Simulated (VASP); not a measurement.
# GdBi (zincblende type) (F-43m) in VASP: notebook

GdBi (zincblende type) is run at these levels: LDA; tasks: single point.

Everything below comes from runs of VASP 6.6.1. Logs are shortened: lines on timing, memory, paths and dates and some standing lists are left out, and cuts for length are marked.

### 1 The cell of the first run

The structure is cubic, space group F-43m (No. 216). Conventional cell: a = 6.966 Å, b = 6.966 Å, c = 6.966 Å, α = 90.00°, β = 90.00°, γ = 90.00°. Within 4.0 Å of Gd (site symmetry -43m) lie 4 Bi at 3.02 Å. Within 4.0 Å of Bi (site symmetry -43m) lie 4 Gd at 3.02 Å.

### 2 Single point, LDA, collinear spin, ferromagnetic start

Contents of INCAR:

```
PREC = Accurate
ENCUT = 520
EDIFF = 1E-6
ISMEAR = -1
SIGMA = 0.05
LREAL = F
LASPH = T
NELM = 150
ALGO = Normal
ISIF = 2
LWAVE = F
LCHARG = F
ISPIN = 2
MAGMOM = 7 0
LORBIT = 11
LMAXMIX = 6
GGA = CA
NBANDS = 28
```

Contents of KPOINTS:

```
regular mesh
0
Gamma
  11 11 11
```

Contents of POSCAR:

```
GdBi
1.0
    0.0000000000      3.4832307647      3.4832307647
    3.4832307647      0.0000000000      3.4832307647
    3.4832307647      3.4832307647      0.0000000000
Gd Bi
1 1
Direct
    0.0000000000      0.0000000000      0.0000000000
    0.2500000000      0.2500000000      0.2500000000
```

Potentials or basis: VASP PAW PBE potentials, release 64 (Gd, Bi_d).

Run with:

```
cat potpaw_PBE.64/Gd/POTCAR potpaw_PBE.64/Bi_d/POTCAR > POTCAR
mpirun -np 1 vasp_std > vasp.out
```

OUTCAR:

```text
PREC = Accurate
   ENCUT = 520
   EDIFF = 1E-6
   ISMEAR = -1
   LREAL = F
   LASPH = T
   NELM = 150
   ISIF = 2
   ISPIN = 2
   LORBIT = 11
   GGA = CA

 ion  position               nearest neighbor table
   1  0.000  0.000  0.000-   2 3.02   2 3.02   2 3.02   2 3.02
   2  0.250  0.250  0.250-   1 3.02   1 3.02   1 3.02   1 3.02

  LATTYP: Found a face centered cubic cell.
 ALAT       =     6.9664615294

  Lattice vectors:

 A1 = (   0.0000000000,   3.4832307647,   3.4832307647)
 A2 = (   3.4832307647,   0.0000000000,   3.4832307647)
 A3 = (   3.4832307647,   3.4832307647,   0.0000000000)

Analysis of symmetry for initial positions (statically):
=====================================================================
 Subroutine PRICEL returns:
 Original cell was already a primitive cell.

 Routine SETGRP: Setting up the symmetry group for a
 face centered cubic supercell.

 Subroutine GETGRP returns: Found 24 space group operations
 (whereof 24 operations were pure point group operations)
 out of a pool of 48 trial point group operations.

The static configuration has the point symmetry T_d .

Analysis of symmetry for dynamics (positions and initial velocities):
=====================================================================
 Subroutine PRICEL returns:
 Original cell was already a primitive cell.

 Routine SETGRP: Setting up the symmetry group for a
 face centered cubic supercell.

 Subroutine GETGRP returns: Found 24 space group operations
 (whereof 24 operations were pure point group operations)
 out of a pool of 48 trial point group operations.

The dynamic configuration has the point symmetry T_d .

Analysis of structural, dynamic, and magnetic symmetry:
=====================================================================
 Subroutine PRICEL returns:
 Original cell was already a primitive cell.

 Routine SETGRP: Setting up the symmetry group for a
 face centered cubic supercell.

 Subroutine GETGRP returns: Found 24 space group operations
 (whereof 24 operations were pure point group operations)
 out of a pool of 48 trial point group operations.

The overall configuration has the point symmetry T_d .

 Subroutine INISYM returns: Found 24 space group operations
 (whereof 24 operations are pure point group operations),
 and found     1 'primitive' translations

----------------------------------------------------------------------------------------

                                     Primitive cell
[... 114 lines left out ...]
  Thomas-Fermi vector in A             =   2.332460
   LORBIT       =     11    0 simple, 1 ext, 2 COOP (PROOUT), +10 PAW based schemes
   GGA     = CA    functional components
   LHFCALC =     F    Hartree Fock is set to
   AEXX    =    0.0000 exact exchange contribution
   IVDW    =     0    specifies the selected vdW correction
   LEPSILON=     F    determine dielectric tensor
   LRPA    =     F    only Hartree local field effects (RPA)
 spin polarized calculation
  energy-cutoff  :      520.00
  volume of cell :       84.52
 maximum number of plane-waves:      2289
 NGX is ok and might be reduce to    40
   NGX = 19   NGY = 19   NGZ = 19

 number of electron      32.9999993 magnetization       6.9993036

 Free energy of the ion-electron system (eV)
  ---------------------------------------------------
  ext. energy  EPLUGINS =         0.00000000
  ---------------------------------------------------
  free energy    TOTEN  =       -16.94025649 eV

  energy without entropy =      -16.93992541  energy(sigma->0) =      -16.94009095

 E-fermi :   2.1880     XC(G=0):  -8.7808

 val. band max:        1.8854994942   @ k =  -0.4545   0.4545   0.0000
 cond. band min:       2.5279258850   @ k =   0.0000   0.0000   0.0000
 fundamental gap:      0.6424263908
 Fermi energy:         2.1880271776

 spin component 1

 k-point     1 :       0.0000    0.0000    0.0000
  band No.  band energies     occupation
      1     -42.5179      1.00000
      2     -20.2083      1.00000
      3     -20.2083      1.00000
      4     -20.2083      1.00000
      5     -18.8921      1.00000
      6     -18.8921      1.00000
[... 733 lines left out ...]
     27       8.4569      0.00000
     28       9.9643      0.00000

 [... further k-points ...]

 spin component 2

 k-point     1 :       0.0000    0.0000    0.0000
  band No.  band energies     occupation
      1     -39.6838      1.00000
      2     -19.0893      1.00000
      3     -19.0893      1.00000
      4     -19.0893      1.00000
      5     -18.8950      1.00000
      6     -18.8950      1.00000
[... 733 lines left out ...]
     27       8.7024      0.00000
     28      10.3053      0.00000

 [... further k-points ...]

------------------------ aborting loop because EDIFF is reached ----------------------------------------

  FORCE on cell =-STRESS in cart. coord.  units (eV):
  Direction    XX          YY          ZZ          XY          YZ          ZX
  --------------------------------------------------------------------------------------
  -------------------------------------------------------------------------------------
  Total        0.0757252      0.0757252      0.0757252      0.0000000     -0.0000000      0.0000000
  in kB        1.4354052      1.4354052      1.4354052      0.0000000     -0.0000000      0.0000000
  external PRESSURE =       1.4354052 kB  Pullay stress =       0.0000000 kB

 VOLUME and BASIS-vectors are now :
 -----------------------------------------------------------------------------
  energy-cutoff  :      520.00
  volume of cell :       84.52
      direct lattice vectors                 reciprocal lattice vectors
     0.000000000  3.483230765  3.483230765    -0.143544897  0.143544897  0.143544897
     3.483230765  0.000000000  3.483230765     0.143544897 -0.143544897  0.143544897
     3.483230765  3.483230765  0.000000000     0.143544897  0.143544897 -0.143544897

 POSITION                                       TOTAL-FORCE (eV/Angst)
 -----------------------------------------------------------------------------------
      0.00000      0.00000      0.00000         0.000000      0.000000      0.000000
      1.74162      1.74162      1.74162        -0.000000     -0.000000     -0.000000
 -----------------------------------------------------------------------------------
    total drift:                                0.000000      0.000000      0.000000

  FREE ENERGIE OF THE ION-ELECTRON SYSTEM (eV)
  ---------------------------------------------------
  free  energy   TOTEN  =       -16.9402564908 eV

  energy  without entropy=      -16.9399254100  energy(sigma->0) =      -16.94009095

 total charge

# of ion       s       p       d       f       tot
--------------------------------------------------
    1        2.041   5.562   0.508   7.066  15.177
    2        1.433   1.801   9.876   0.000  13.110
--------------------------------------------------
tot          3.475   7.362  10.384   7.066  28.287

 magnetization (x)

# of ion       s       p       d       f       tot
--------------------------------------------------
    1        0.003  -0.059   0.080   6.740   6.764
    2       -0.005  -0.005   0.002   0.000  -0.008
--------------------------------------------------
tot         -0.002  -0.064   0.082   6.740   6.756
```

It took 12 min on 1 thread of AMD EPYC 7R13 (Zen 3), shared host; peak memory 0.35 GiB.

Results:

```yaml
Free_energy: -16.9403 eV
Pressure: 0.1 GPa
Band_gap_on_the_k_mesh: 0.64 eV (least direct gap 0.77 eV)
Net_moment: 7.00 μB per cell
Site_moments: Gd +6.76; Bi -0.01 μB
Valence_electrons_inside_the_program's_atomic_spheres: Gd 15.18; Bi 13.11
```

Levels at points of the mesh, in eV from the valence-band top:
Spin up:
```
           k point  band 17  band 18  band 19  band 20  band 21  band 22  band 23  band 24
(0.00, 0.00, 0.00)    -4.00    -0.79    -0.79    -0.79     1.88     2.46     2.46     6.33
```
Spin down:
```tsv
k point	band 11	band 12	band 13	band 14	band 15	band 16
(0.00, 0.00, 0.00)	-0.61	-0.61	-0.61	0.64	0.80	0.80
```

Caveat: the PAW data sets were made with another functional, which shifts forces and pressure a little; spin-orbit coupling is left out, which moves the levels of the heavy elements; an odd mesh through Γ misses points on the zone boundary, where band edges can lie; semilocal functionals describe open f shells poorly, which spoils levels, moments and volumes.

### 3 Single point, LDA, collinear spin, ferromagnetic start (19.02 Å³/atom)

This run uses another cell than the first one, of 19.02 Å³/atom.

Contents of INCAR:

```
  PREC = Accurate
  ENCUT = 520
  EDIFF = 1E-6
  ISMEAR = -1
  SIGMA = 0.05
  LREAL = False
  LASPH = True
  NELM = 150
  ALGO = Normal
  ISIF = 2
  LWAVE = False
  LCHARG = False
  ISPIN = 2
  MAGMOM = 7 0
  LORBIT = 11
  LMAXMIX = 6
  GGA = CA
  NBANDS = 28
```

Contents of KPOINTS:

```
Automatic mesh
0
Gamma
  11 11 11
```

Contents of POSCAR:

```
GdBi
1.0
    0.0000000000      2.6692325902      2.6692325902
    2.6692325902      0.0000000000      2.6692325902
    2.6692325902      2.6692325902      0.0000000000
Gd Bi
1 1
Direct
    0.0000000000      0.0000000000      0.0000000000
    0.2500000000      0.2500000000      0.2500000000
```

Potentials or basis: VASP PAW PBE potentials, release 64 (Gd, Bi_d).

Run with:

```
cat potpaw_PBE.64/Gd/POTCAR potpaw_PBE.64/Bi_d/POTCAR > POTCAR
mpirun -np 1 vasp_std > vasp.out
```

Run time: 87 s. Hardware: 1 thread of Intel Xeon 6975P-C (Granite Rapids), shared host; peak memory 0.23 GiB.

The run converged. Its results:

```
Free energy                                           : -6.0274 eV
Pressure                                              : 147.1 GPa
Net moment                                            : 6.93 μB per cell
Site moments                                          : Gd +6.64; Bi -0.03 μB
Valence electrons inside the program's atomic spheres : Gd 16.29; Bi 13.92
```

Levels at points of the mesh, in eV from the Fermi level:
Spin up:
| k point | band 17 | band 18 | band 19 | band 20 | band 21 | band 22 | band 23 | band 24 |
| --- | --- | --- | --- | --- | --- | --- | --- | --- |
| (0.00, 0.00, 0.00) | -3.62 | -2.81 | -2.81 | -2.81 | 2.44 | 2.44 | 4.18 | 8.19 |
Spin down:
```
           k point  band 9  band 10  band 11  band 12  band 13  band 14  band 15  band 16  band 17  band 18
(0.00, 0.00, 0.00)  -18.77   -12.85    -2.94    -2.94    -2.94    -0.12     0.83     0.83     0.83     0.94
```

Caveat: the cell stands under pressure; the PAW data sets were made with another functional, which shifts forces and pressure a little; spin-orbit coupling is left out, which moves the levels of the heavy elements; semilocal functionals describe open f shells poorly, which spoils levels, moments and volumes. The state reached can hang on the start; a lower one may exist.
